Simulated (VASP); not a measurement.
Method: PBE GGA, VASP's PBE PAW potentials (set 64) (plane waves; VASP).

VASP input:

INCAR:
```
# general
SYSTEM =Ti16HO
PREC   =Normal
ENCUT  =400   # plane-wave cut-off (eV)
LREAL  =.FALSE.
LASPH  =.TRUE.   # aspherical one-centre terms

# electronic loop
EDIFF  =1E-5   # SCF stop (eV)
NELM   =100   # most electronic steps
NELMIN =4
ALGO   =Normal   # blocked Davidson
LMAXMIX=4   # l cut-off of mixed one-centre charges

# smearing
ISMEAR =1   # Methfessel-Paxton
SIGMA  =0.1   # width (eV)

# functional
GGA    =PE

# ions
IBRION =2   # conjugate gradients
NSW    =120   # most ionic steps
ISIF   =2   # forces and stress, cell fixed
EDIFFG =-0.03   # ionic stop

# output
LWAVE  =.TRUE.
LCHARG =.FALSE.

# other
LDIPOL =.TRUE.
IDIPOL =3
DIPOL  =0.5 0.5 0.5
```

POSCAR:
```
Ti16HO
1
    5.8437788928     0.0000000000     0.0000000000
    2.9218894464     5.0608610918     0.0000000000
    0.0000000000     0.0000000000    20.8060005416
Ti O H
16 1 1
Direct
  0.8363122336   0.3273745329   0.3399913603
  0.3333330000   0.3333330000   0.3384532977
  0.8363122336   0.8363122336   0.3399913603
  0.3273745329   0.8363122336   0.3399913603
  0.0000000000   0.0000000000   0.4454830903
  0.5010297687   0.9979404626   0.4400410429
  0.9979404626   0.5010297687   0.4400410429
  0.5010297687   0.5010297687   0.4400410429
  0.8359079415   0.3281831170   0.5582652198
  0.3333330000   0.3333330000   0.5547942995
  0.8359079415   0.8359079415   0.5582652198
  0.3281831170   0.8359079415   0.5582652198
  0.0000000000   0.0000000000   0.6822964574
  0.4975893266   0.0048213468   0.6578568830
  0.0048213468   0.4975893266   0.6578568830
  0.4975893266   0.4975893266   0.6578568830
  0.0000000000   0.0000000000   0.7699789291
  0.0000000000   0.0000000000   0.8161534078
```

**KPOINTS**
```
Automatic mesh
0
Gamma
5 5 1
0 0 0
```

POTCAR, in this order: Ti O H (PBE.64 set). Program: vasp_std.

The cell is held fixed; only the atoms relax.

Task: Predict the energy per atom (σ→0), band gap (on the k-mesh).

Result: 
The energy per atom (σ→0) comes out as -7.172 eV/atom and the band gap (on the k-mesh) comes out as none (metal, semimetal or under 0.01 eV).

File OSZICAR:
```
...
DAV:   2    -0.129093416125E+03   -0.64364E-03   -0.45069E-03   732   0.268E-01    0.179E-01
DAV:   3    -0.129093033754E+03    0.38237E-03   -0.60269E-03   820   0.271E-01    0.125E-01
DAV:   4    -0.129092766948E+03    0.26681E-03   -0.13276E-03   764   0.127E-01    0.478E-02
DAV:   5    -0.129092773627E+03   -0.66790E-05   -0.12526E-04   660   0.436E-02    0.349E-02
DAV:   6    -0.129092801922E+03   -0.28295E-04   -0.47055E-04   719   0.821E-02    0.458E-02
DAV:   7    -0.129092770907E+03    0.31015E-04   -0.25214E-04   655   0.596E-02    0.125E-02
DAV:   8    -0.129092769461E+03    0.14455E-05   -0.40683E-05   458   0.269E-02
  33 F= -.12909277E+03 E0= -.12909350E+03  d E =-.877502E-03
```

The cell is a thin slab with vacuum, built from Ti (hcp): (001) face, OH adsorbed upright on top of a Ti atom. Symmetry holds it there, so this need not be the most stable site or tilt.
